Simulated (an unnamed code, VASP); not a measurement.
## CaI2 (1T-CaI2 monolayer) in two plane-wave programs

One calculation is typed for both programs; each brings its own data sets and cutoff. How far apart do they land?

Program: the unnamed code. Level of theory: plane waves, with VASP 6.6.1 beside it; band structure at PBE with D3(BJ), band structure at PBE with D3(BJ), spin-orbit coupling and single point at PBE with D3(BJ). Results are calculated unless marked as measured.

**1. Starting point**

The cell holds 3 atoms: 1 Ca and 2 I. Its edges and angles: a = 4.444 Å, b = 4.444 Å, c = 22.000 Å, α = 90.0°, β = 90.0°, γ = 120.0°. Vacuum lies along c.

**2. VASP: band structure, PBE with D3(BJ)**

Levels along a path test the potential and the projectors away from the mesh points.

Lines of VASP's logs that name or quote its potential files are left out.

INCAR reads:

```
SYSTEM = CaI2
PREC = Normal
ENCUT = 350
EDIFF = 1E-06
NELM = 120
ISMEAR = 0
SIGMA = 0.03
LREAL = .FALSE.
ALGO = Fast
GGA = PE
IVDW = 12
NBANDS = 17
LORBIT = 11
LWAVE = .FALSE.
LCHARG = .TRUE.
IDIPOL = 3
LDIPOL = .TRUE.
DIPOL = 0.5 0.5 0.5
LVHAR = .TRUE.
LVACPOTAV = .TRUE.
NEDOS = 1500
LELF = .TRUE.
```

POSCAR reads:

```
CaI2
1.0
    4.4441583729      0.0000000000      0.0000000000
   -2.2220791864      3.8487540494      0.0000000000
    0.0000000000      0.0000000000     22.0000000000
Ca I
1 2
Direct
    0.0000000000      0.0000000000      0.5000000000
    0.3333333333      0.6666666667      0.4187555813
    0.6666666667      0.3333333333      0.5812444187
```

KPOINTS reads:

```
Automatic mesh
0
Gamma
9 9 1
0 0 0
```

KPOINTS_OPT reads:

```
Line mode
14
Line-mode
Reciprocal
  0.00000000   0.00000000   0.00000000 GAMMA
  0.50000000   0.00000000   0.00000000 M

  0.50000000   0.00000000   0.00000000 M
  0.33333333   0.33333333   0.00000000 K

  0.33333333   0.33333333   0.00000000 K
  0.00000000   0.00000000   0.00000000 GAMMA
```

The projector-augmented-wave data sets are Ca_pv and I (PBE family, release 64).

On the command line:

```sh
$ mpirun -np 4 vasp_std
```

Numbers of over 12 decimals in the logs are rounded to 6 here.

What it wrote:

```text
[banner, memory and clock lines left out]
running    4 mpi-ranks, on    1 nodes
 distrk:  each k-point on    4 cores,    1 groups
 distr:  one band on    1 cores,    4 groups

 POSCAR found type information on POSCAR CaI
 POSCAR found :  2 types and       3 ions
 LDA part: xc-table for (Slater+PW92), standard interpolation
|                                                                             |
|           W    W    AA    RRRRR   N    N  II  N    N   GGGG   !!!           |
|           W    W   A  A   R    R  NN   N  II  NN   N  G    G  !!!           |
|           W    W  A    A  R    R  N N  N  II  N N  N  G       !!!           |
|           W WW W  AAAAAA  RRRRR   N  N N  II  N  N N  G  GGG   !            |
|           WW  WW  A    A  R   R   N   NN  II  N   NN  G    G                |
|           W    W  A    A  R    R  N    N  II  N    N   GGGG   !!!           |
|                                                                             |
|     The number of bands has been changed from the values supplied in        |
|     The orbitals not found in the WAVECAR file will be initialized with     |
|     random numbers, which is usually adequate. For correlated               |
|     calculations, however, you should redo the groundstate calculation.     |
|     I found NBANDS = 17. Now, NBANDS = 20.                                  |
|                                                                             |

 POSCAR, INCAR and KPOINTS ok, starting setup
 FFT: planning ... GRIDC
 FFT: planning ... GRID_SOFT
 FFT: planning ... GRID
 WAVECAR not read
 entering main loop
       N       E                     dE             d eps       ncg     rms          rms(c)
DAV:   1     0.162260066250E+03    0.16226E+03   -0.64256E+03   512   0.648E+02
DAV:   2     0.176041235836E+02   -0.14466E+03   -0.13831E+03   592   0.183E+02
DAV:   3    -0.812129311756E+01   -0.25725E+02   -0.24919E+02   580   0.800E+01
DAV:   4    -0.986474042163E+01   -0.17434E+01   -0.17409E+01   656   0.248E+01
DAV:   5    -0.992906576839E+01   -0.64325E-01   -0.64322E-01   744   0.480E+00    0.375E+00
RMM:   6    -0.988343585947E+01    0.45630E-01   -0.87186E-02   729   0.167E+00    0.222E+00
RMM:   7    -0.988379709303E+01   -0.36123E-03   -0.22151E-01   712   0.229E+00    0.445E-01
RMM:   8    -0.988462477176E+01   -0.82768E-03   -0.13826E-02   854   0.870E-01    0.341E-01
RMM:   9    -0.988456937070E+01    0.55401E-04   -0.52324E-03   804   0.421E-01    0.709E-02
RMM:  10    -0.988479975733E+01   -0.23039E-03   -0.14245E-03   869   0.221E-01    0.506E-02
RMM:  11    -0.988486276361E+01   -0.63006E-04   -0.50929E-04   861   0.113E-01    0.428E-02
RMM:  12    -0.988501434354E+01   -0.15158E-03   -0.17161E-04   849   0.613E-02    0.149E-02
RMM:  13    -0.988519391633E+01   -0.17957E-03   -0.95448E-05   814   0.436E-02    0.119E-02
RMM:  14    -0.988543475337E+01   -0.24084E-03   -0.45187E-05   749   0.289E-02    0.110E-02
RMM:  15    -0.988547090814E+01   -0.36155E-04   -0.16098E-05   807   0.183E-02    0.630E-03
RMM:  16    -0.988550948321E+01   -0.38575E-04   -0.73292E-06   777   0.128E-02    0.261E-03
RMM:  17    -0.988552189870E+01   -0.12415E-04   -0.23432E-06   649   0.802E-03    0.229E-03
RMM:  18    -0.988553774537E+01   -0.15847E-04   -0.10072E-06   555   0.666E-03    0.576E-04
RMM:  19    -0.988553974264E+01   -0.19973E-05   -0.87361E-07   557   0.669E-03    0.252E-04
RMM:  20    -0.988554040368E+01   -0.66104E-06   -0.96630E-07   484   0.713E-03
|                                                                             |
|           W    W    AA    RRRRR   N    N  II  N    N   GGGG   !!!           |
|           W    W   A  A   R    R  NN   N  II  NN   N  G    G  !!!           |
|           W    W  A    A  R    R  N N  N  II  N N  N  G       !!!           |
|           W WW W  AAAAAA  RRRRR   N  N N  II  N  N N  G  GGG   !            |
|           WW  WW  A    A  R   R   N   NN  II  N   NN  G    G                |
|           W    W  A    A  R    R  N    N  II  N    N   GGGG   !!!           |
|                                                                             |
|     Did not find any points to average over, which means that no vacuum     |
|     field-free region was found. Please increase the size of  your cell     |
|     in the dimension of the dipole correction to obtain accurate            |
|     workfunction values.                                                    |
|                                                                             |

   1 F= -.10527573E+02 E0= -.10527573E+02  d E =-.123999E-10
 Start KPOINTS_OPT (optional k-point list driver)
k-point batch [1-12\42]
       N       E                     dE             ncg
DAV:   1    -0.124511218988E+04   -0.32907E+04      508
DAV:   2    -0.284484305373E+04   -0.15997E+04      560
DAV:   3    -0.318740250342E+04   -0.34256E+03      616
DAV:   4    -0.320950821951E+04   -0.22106E+02      660
DAV:   5    -0.321040765727E+04   -0.89944E+00      720
DAV:   6    -0.321041981713E+04   -0.12160E-01      728
DAV:   7    -0.321042057239E+04   -0.75526E-03      752
DAV:   8    -0.321042059465E+04   -0.22262E-04      772
DAV:   9    -0.321042059597E+04   -0.13208E-05      556
DAV:  10    -0.321042059608E+04   -0.11245E-06      344
[...]
k-point batch [37-42\42]
       N       E                     dE             ncg
DAV:   1     0.172297626879E+04   -0.96739E+03      260
DAV:   2     0.957348417666E+03   -0.76563E+03      288
DAV:   3     0.792423620446E+03   -0.16492E+03      296
DAV:   4     0.782027186645E+03   -0.10396E+02      340
DAV:   5     0.781764669918E+03   -0.26252E+00      372
DAV:   6     0.781759676653E+03   -0.49933E-02      344
DAV:   7     0.781759346232E+03   -0.33042E-03      384
DAV:   8     0.781759331923E+03   -0.14309E-04      364
DAV:   9     0.781759330828E+03   -0.10954E-05      236
DAV:  10     0.781759330760E+03   -0.67873E-07      160
```

From OUTCAR (step 2):

```text
ion  position               nearest neighbor table
   1  0.000  0.000  0.500-   2 3.13   3 3.13   2 3.13   3 3.13   3 3.13   2 3.13
   2  0.333  0.667  0.419-   1 3.13   1 3.13   1 3.13
   3  0.667  0.333  0.581-   1 3.13   1 3.13   1 3.13

  LATTYP: Found a hexagonal cell.
 ALAT       =     4.4441583729
 C/A-ratio  =     4.9503186327

 Subroutine GETGRP returns: Found 12 space group operations
 (whereof 12 operations were pure point group operations)

The static configuration has the point symmetry D_3d.

 Found     12 irreducible k-points:

   k-points           NKPTS =     12   k-points in BZ     NKDIM =     12   number of bands    NBANDS=     20

   dimension x,y,z NGX =    20 NGY =   20 NGZ =  108
   dimension x,y,z NGXF=    40 NGYF=   40 NGZF=  216

   ENCUT  =  350.0 eV  25.72 Ry    5.07 a.u.   6.78  6.78 33.56*2*pi/ulx,y,z

   NELECT =      22.0000    total number of electrons

 k-points in reciprocal lattice and weights: Automatic mesh
   0.00000000  0.00000000  0.00000000       0.012
   0.11111111 -0.00000000  0.00000000       0.074
   0.22222222 -0.00000000  0.00000000       0.074
   0.33333333 -0.00000000  0.00000000       0.074
   0.44444444 -0.00000000  0.00000000       0.074
   0.11111111  0.11111111  0.00000000       0.074
   0.22222222  0.11111111  0.00000000       0.148
   0.33333333  0.11111111  0.00000000       0.148
   0.44444444  0.11111111  0.00000000       0.074
   0.22222222  0.22222222  0.00000000       0.074
   0.33333333  0.22222222  0.00000000       0.148
   0.33333333  0.33333333  0.00000000       0.025

 dipolmoment           0.000000      0.000000      0.000000 electrons x Angstroem

 average (electrostatic) potential at core
       1 -53.6468       2 -98.2823       3 -98.2823

 E-fermi :  -3.9412

 k-point     1 :       0.0000    0.0000    0.0000
  band No.  band energies     occupation
    ...
      7      -4.7051      2.00000
      8      -4.7051      2.00000
      9      -4.5155      2.00000
     10      -4.0661      2.00000
     11      -4.0661      2.00000
     12       0.4852      0.00000
     13       0.5682      0.00000
     14       0.5682      0.00000
     15       0.8561      0.00000
     16       1.4650      0.00000
    ...

 k-point     2 :       0.1111   -0.0000    0.0000
  band No.  band energies     occupation
    ...
      7      -4.9937      2.00000
      8      -4.7201      2.00000
      9      -4.3888      2.00000
     10      -4.3845      2.00000
     11      -4.1491      2.00000
     12       0.4157      0.00000
     13       0.7006      0.00000
     14       0.7415      0.00000
     15       1.0545      0.00000
     16       1.3073      0.00000
    ...

 k-point     3 :       0.2222   -0.0000    0.0000
  band No.  band energies     occupation
    ...
      7      -5.4100      2.00000
      8      -4.9718      2.00000
      9      -4.7558      2.00000
     10      -4.3948      2.00000
     11      -4.3445      2.00000
     12       0.1427      0.00000
     13       0.9677      0.00000
     14       1.0118      0.00000
     15       1.2959      0.00000
     16       1.7630      0.00000
    ...

 Edisp (eV)   -0.64203

  Total      -0.03759    -0.03759    -0.00757    -0.00000     0.00000     0.00000
  in kB      -0.16005    -0.16005    -0.03222    -0.00000     0.00000     0.00000
  external pressure =       -0.12 kB  Pullay stress =        0.00 kB

  energy-cutoff  :      350.00
  volume of cell :      376.30
      direct lattice vectors                 reciprocal lattice vectors
     4.444158373  0.000000000  0.000000000     0.225014483  0.129912173  0.000000000
    -2.222079186  3.848754049  0.000000000     0.000000000  0.259824345  0.000000000
     0.000000000  0.000000000 22.000000000     0.000000000  0.000000000  0.045454545

 POSITION                                       TOTAL-FORCE (eV/Angst)
 -----------------------------------------------------------------------------------
      0.00000      0.00000     11.00000        -0.000000      0.000000      0.000000
     -0.00000      2.56584      9.21262        -0.000000      0.000000     -0.001854
      2.22208      1.28292     12.78738         0.000000     -0.000000      0.001854
 -----------------------------------------------------------------------------------
    total drift:                                0.000000     -0.000000      0.000000

  FREE ENERGIE OF THE ION-ELECTRON SYSTEM (eV)
  ---------------------------------------------------
  free  energy   TOTEN  =       -10.5275731340 eV

  energy  without entropy=      -10.5275731340  energy(sigma->0) =      -10.52757313

 vacuum level on the upper side and lower side of the slab         2.577         2.577

 total charge
# of ion       s       p       d       tot
------------------------------------------
    1        0.184   6.150   0.422   6.756
    2        1.500   2.842   0.007   4.349
    3        1.500   2.842   0.007   4.349
--------------------------------------------------
tot          3.184  11.834   0.436  15.455

[... 3 further parts left out ...]
```

**3. The unnamed code: band structure, PBE with D3(BJ)**

The unnamed code runs on its default PAW (the set named soft_2) files.

The same cell, functional, mesh and smearing now go to the unnamed code, which takes its cutoff from its data sets.

input.yaml reads:

```yaml
crystal:
  lattice:
    - [4.4441583729, 0.0, 0.0]
    - [-2.2220791864, 3.8487540494, 0.0]
    - [0.0, 0.0, 22.0]
  atoms:
    - { symbol: Ca, position: [0.0, 0.0, 0.5] }
    - { symbol: I, position: [0.3333333333, 0.6666666667, 0.4187555813] }
    - { symbol: I, position: [0.6666666667, 0.3333333333, 0.5812444187] }
hamiltonian:
  xc: pbe
  pseudopotentials: { kind: paw }
  dispersion: d3bj
kpoints:
  mp_grid: { grid: [9, 9, 1] }
  band_path:
    path:
      - [0.0, 0.0, 0.0]
      - [0.03846, 0.0, 0.0]
      - [0.07692, 0.0, 0.0]
      - [0.15385, 0.0, 0.0]
      - [0.19231, 0.0, 0.0]
      - [0.26923, 0.0, 0.0]
      - [0.30769, 0.0, 0.0]
      - [0.34615, 0.0, 0.0]
      - [0.42308, 0.0, 0.0]
      - [0.46154, 0.0, 0.0]
      - [0.5, 0.0, 0.0]
      - [0.48718, 0.02564, 0.0]
      - [0.47436, 0.05128, 0.0]
      - [0.44872, 0.10256, 0.0]
      - [0.4359, 0.12821, 0.0]
      - [0.41026, 0.17949, 0.0]
      - [0.39744, 0.20513, 0.0]
      - [0.37179, 0.25641, 0.0]
      - [0.35897, 0.28205, 0.0]
      - [0.34615, 0.30769, 0.0]
      - [0.33333, 0.33333, 0.0]
      - [0.30769, 0.30769, 0.0]
      - [0.25641, 0.25641, 0.0]
      - [0.23077, 0.23077, 0.0]
      - [0.20513, 0.20513, 0.0]
      - [0.15385, 0.15385, 0.0]
      - [0.12821, 0.12821, 0.0]
      - [0.07692, 0.07692, 0.0]
      - [0.05128, 0.05128, 0.0]
      - [0.0, 0.0, 0.0]
    npoints: 1
scf:
  occupations: { method: gaussian, width: 0.03 }
  n_extra_bands: 7
efield:
  axis: 3
  dipole_correction: true
  ramp_width: 0.04
output:
  forces: true
  eigenvalues: true
```

On the command line:

```sh
$ dft run input.yaml --threads 4 --pin off --max-ram 9216MiB --backend cpu --events-out ev --progress --plain --runs-dir out
```

What it wrote:

```text
scf.n_extra_bands = 7 over 22 filled bands (N_el = 44.0): the run solves 29 bands
Engine: dft, aarch64-unknown-linux-gnu
Pseudopotentials: kind: paw
Pseudopotential: Ca, paw, valence charge 10, recommended cutoff 420 eV (normal), Ca.paw
Pseudopotential: I, paw, valence charge 17, recommended cutoff 420 eV (normal), I.paw
Functional definition: PBE
  parameter kappa = 0.804
  parameter beta = 0.066725
  exchange = pbe_x(kappa = kappa, mu = beta*pi^2/3)
  correlation = pbe_c(beta = beta)
Crystal: 3 atoms, lattice volume = 376.298 Å³
Basis set: ecut = 420 eV, 7375 PW (Γ), exchange–correlation on 60×60×300 points (8 copies of the dense FFT grid, shifted against one another)
Bands: 29, of which v1, the nominal top of the filled ones, is band 22 counted from 1 (21 counted from 0)
Symmetry: 6 space group operations
k-points: 12 of 81 (time reversal used)
Non-local potential: Ca, projectors of the file, l = 0: 3, l = 1: 2, l = 2: 2
Non-local potential: I, projectors of the file, l = 0: 2, l = 1: 2, l = 2: 2, l = 3: 2
PAW form: soft (Blöchl's): semilocal exchange-correlation on the pseudo side does not see the compensation charge
PAW one-centre angular grid: Ca, 110 points (default); XC on 64 Gauss nodes
PAW one-centre angular grid: I, 590 points (default); XC on 64 Gauss nodes
Initial density: superposition of atomic densities (neutral atoms: chi_scale 0, normalization atom), corrected by the library's trained network
Initial wavefunctions: pseudopotential atomic-orbital guess
Functional: x = pbe(κ = 0.804, μ = 0.219515), c = pbe(β = 0.066725)
SCF iter   1: F=—  HF=-16848.241899 eV  |F-HF|=—  |Δ(HF+E_count)|=         —  Δρ=4.07e-4  dr2=1.77e-3  ethr=1.77e-3  p=0.000 e·Å  D=6.53e-14 V/Å  ΔV_dip=-0.00 eV  dr2_dipole=4.99e-14  V_vac-E_F(+/−)=4.72/4.72 eV  ⟨swp⟩=15.9  Hψ=2757  notcnv=0  defer=3
efield: sawtooth ramp at fractional position 0.9800 (placed from the atoms, in the widest stretch of the axis that holds none; the zero of the levels goes with the place), width 0.0400; the density the first Hamiltonian is built on has a dipole p = 0.000 e·Å; the dipole correction subtracts the counter field D = 6.53e-14 V/Å, which shifts the + side's vacuum level by -0.00 eV against the − side's; the planar-averaged density in the ramp window peaks in size at 9.1e-6 e/Å³
preconditioner: auto → Resta (q_TF=auto, 1.908 Å⁻¹)  ε∞=1.7  [insulator: Δε(μ)=3.793 eV  Ē_g=9.131 eV  σ=0.030 eV  W_gap=1.00  n_scr=54 (ndim 8)  ℏωp=7.7 eV  f_vac=0.674  D(μ)=0.00/eV (n_scr^D=0)  ε∞_Penn≈1.7  vacuum switching on, ρ_ref=6.0e-3 e/Å³]
SCF iter   2: F=—  HF=-16848.246082 eV  |F-HF|=—  |Δ(HF+E_count)|=   4.18e-3  Δρ=5.43e-4  dr2=5.12e-3  ethr=4.01e-6  p=0.000 e·Å  D=5.10e-7 V/Å  ΔV_dip=-0.00 eV  dr2_dipole=1.66e-10  V_vac-E_F(+/−)=4.77/4.77 eV  ⟨swp⟩=3.3  Hψ=863  notcnv=0  defer=22
SCF iter   3: F=—  HF=-16848.245243 eV  |F-HF|=—  |Δ(HF+E_count)|=   8.38e-4  Δρ=2.97e-4  dr2=1.32e-3  ethr=4.01e-6  p=0.000 e·Å  D=2.08e-6 V/Å  ΔV_dip=-0.00 eV  dr2_dipole=8.09e-12  V_vac-E_F(+/−)=4.75/4.75 eV  ⟨swp⟩=2.0  Hψ=459  notcnv=0  defer=22
SCF iter   4: F=—  HF=-16848.245269 eV  |F-HF|=—  |Δ(HF+E_count)|=   2.57e-5  Δρ=1.11e-4  dr2=1.19e-4  ethr=3.00e-6  p=-0.000 e·Å  D=-3.02e-7 V/Å  ΔV_dip=0.00 eV  dr2_dipole=2.40e-13  V_vac-E_F(+/−)=4.73/4.73 eV  ⟨swp⟩=2.7  Hψ=504  notcnv=0  defer=22
SCF iter   5: F=—  HF=-16848.245255 eV  |F-HF|=—  |Δ(HF+E_count)|=   1.45e-5  Δρ=5.89e-5  dr2=6.58e-5  ethr=2.70e-7  p=0.000 e·Å  D=1.39e-7 V/Å  ΔV_dip=-0.00 eV  dr2_dipole=6.42e-12  V_vac-E_F(+/−)=4.73/4.73 eV  ⟨swp⟩=2.6  Hψ=523  notcnv=0  defer=22
SCF iter   6: F=—  HF=-16848.245302 eV  |F-HF|=—  |Δ(HF+E_count)|=   4.76e-5  Δρ=1.97e-5  dr2=7.42e-6  ethr=1.49e-7  p=-0.000 e·Å  D=-6.33e-7 V/Å  ΔV_dip=0.00 eV  dr2_dipole=3.33e-12  V_vac-E_F(+/−)=4.73/4.73 eV  ⟨swp⟩=2.0  Hψ=392  notcnv=0  defer=22
SCF iter   7: F=—  HF=-16848.245300 eV  |F-HF|=—  |Δ(HF+E_count)|=   1.72e-6  Δρ=3.92e-6  dr2=3.42e-7  ethr=1.69e-8  p=0.000 e·Å  D=8.75e-7 V/Å  ΔV_dip=-0.00 eV  dr2_dipole=2.46e-11  V_vac-E_F(+/−)=4.74/4.74 eV  ⟨swp⟩=2.0  Hψ=400  notcnv=0  defer=22
SCF iter   8: F=—  HF=-16848.245300 eV  |F-HF|=—  |Δ(HF+E_count)|=   5.28e-8  Δρ=2.46e-6  dr2=1.24e-7  ethr=2.27e-10  p=-0.000 e·Å  D=-2.22e-6 V/Å  ΔV_dip=0.00 eV  dr2_dipole=1.19e-10  V_vac-E_F(+/−)=4.74/4.74 eV  ⟨swp⟩=12.8  Hψ=1637  notcnv=0
SCF iter   9: F=-16848.245300 eV  HF=-16848.245300 eV  |F-HF|=1.88e-8  |Δ(HF+E_count)|=   2.86e-8  Δρ=9.86e-7  dr2=2.06e-8  ethr=2.27e-10  p=0.000 e·Å  D=1.94e-6 V/Å  ΔV_dip=-0.00 eV  dr2_dipole=9.40e-11  V_vac-E_F(+/−)=4.74/4.74 eV  ⟨swp⟩=4.2  Hψ=1011  notcnv=0
SCF 1 converged in 9 iterations: F = -16848.245300 eV  dr2 = 2.06e-8
  greatest PAW one-centre occupation: 0.999 electrons in one spin orbital (limit 2), on the I atom at site 1 (counted from 0), in its partial waves of l = 2
NSCF: frozen V_eff on 30 k-points
efield: sawtooth ramp at fractional position 0.9800 (kept from the solve that this one continues, or follows in the run), width 0.0400; the density the first Hamiltonian is built on has a dipole p = 0.000 e·Å; the dipole correction subtracts the counter field D = 1.94e-6 V/Å, which shifts the + side's vacuum level by -0.00 eV against the − side's; the planar-averaged density in the ramp window peaks in size at 9.2e-6 e/Å³
SCF converged after 9 iterations
Free energy (F): -16848.245300 eV
Harris-Foulkes:  -16848.245300 eV  (|F-HF|=1.88e-8)
Internal energy: -16848.245300 eV  (E = F + TS)
E sigma→0 (E₀):  -16848.245300 eV
Fermi energy:    -1.327475 eV
Dipole field:    D = -0.000008 V/Å  (p = -0.000016 e·Å, saw-weighted, corrected)
Work function:   Φ+ = 4.7363 eV   Φ− = 4.7362 eV
Levels:          The Fermi level and band energies are counted from a zero that moves with the ramp; work functions are not
--- Per-component energies (eV) ---
  E_band       = -1265.869204
  E_kinetic    = 655.267945
  E_local      = -25421.560461  (includes V_loc(G=0)·N_el)
  E_nonlocal   = -117.103620
  E_hartree    = 12472.959969
  E_xc         = -393.546445
  E_vxc        = -428.575440  (∫ρ·V_xc dr)
  E_paw        = -10492.083492  (= ΣΔE_a)
  E_vpaw       = -899.824616  (= ΣTr[D̂ρ^β])
  E_aug_tail   = -0.000030  (compensation charges beyond the density's cutoff)
  E_efield     = 0.000000  (sawtooth field / dipole correction)
  E_vefield    = 0.000000  (∫n·V_field dr)
  E_ewald      = 6448.462942
  E_disp       = -0.642109  (pairwise vdW)
  E_smearing   = -0.000000  (= −TS)
  E_closure    = -0.000000  (closes the sum)
  Σ components = -16848.245300   (vs F -16848.245300, Δ=0.00e0)
--- Forces (eV/Å), atoms counted from 1 ---
  atom   1  Ca    -0.00000000     0.00000000    -0.00001430
  atom   2  I      0.00000000     0.00000000    -0.00240750
  atom   3  I     -0.00000000     0.00000000     0.00242582
  max |Σ_I F_I| component: 4.02e-6 eV/Å
--- Band table (eV; the first three rows and the last of 12) ---
  k-point 0: bands = [... 18 lower, -3.8702, -3.6824, -3.2327, -3.2327, 1.3211, 1.4027, 1.4027, 1.6918, ... 3 higher]
  k-point 1: bands = [... 18 lower, -3.8851, -3.5557, -3.5506, -3.3155, 1.2509, 1.5344, 1.5745, 1.8917, ... 3 higher]
  k-point 2: bands = [... 18 lower, -4.1365, -3.9207, -3.5623, -3.5103, 0.9788, 1.8006, 1.8439, 2.1276, ... 3 higher]
  k-point 11: bands = [... 18 lower, -4.8952, -4.3604, -4.0117, -4.0117, 1.7201, 1.8555, 1.8555, 2.7787, ... 3 higher]
```

The job ended after 11 s (4 threads of Arm Neoverse V1, shared host; peak memory 0.61 GiB).

(Part 1 of 2 ends here.)

[Lines on the potential files, build, host, timing and source positions are cut from VASP's logs without a mark.]

[Logs are printed without paths, hosts, clocks, repeated set-up lines and the standing remarks that a program may print on its own settings, such as how far it seeks lower states.]

[Hosts, paths, dates, database ids (printed as entryN), source tags and the programs' standing remarks are cut or masked in the printed files.]
